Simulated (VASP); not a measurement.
A 71-atom supercell of GaN (wurtzite) holds O on the N site with a neighbouring Ga vacancy in charge state +1. It is relaxed twice with PBE, with the total moment held at 1 and at 3 μB, and each energy is then a single point at the relaxed geometry. All values below come from HSE06 screened hybrid, VASP's PBE PAW potentials (set 64) (plane waves; VASP). Numerical set-up: PREC = Normal, LREAL = Auto, ISYM = 0, NELECT = 285.0, EDIFF = 1E-5, 400 eV cut-off, 1×1×1 Γ-centred mesh, Gaussian smearing of 0.050 eV, potentials Ga N O.

The cell is charged, with a uniform compensating background. The supercell is sampled at Γ alone, which is coarse: total energies, pressure and levels can be off, energies of defects by several tenths of an eV. Both runs start from the same small moment on every atom. A 1 μB state with holes of opposite spin on different atoms was not set up, and could lie well below the 1 μB state found here.

Q: Which of the two computed states lies lower, and by how much?

A: The state with 3 μB lies lower, by 1.00 eV. This is the gap to the 1 μB state found here, not necessarily to the lowest one.

The cell is a supercell with a defect, built from GaN (wurtzite). The cell's shape comes from a PBE relaxation.
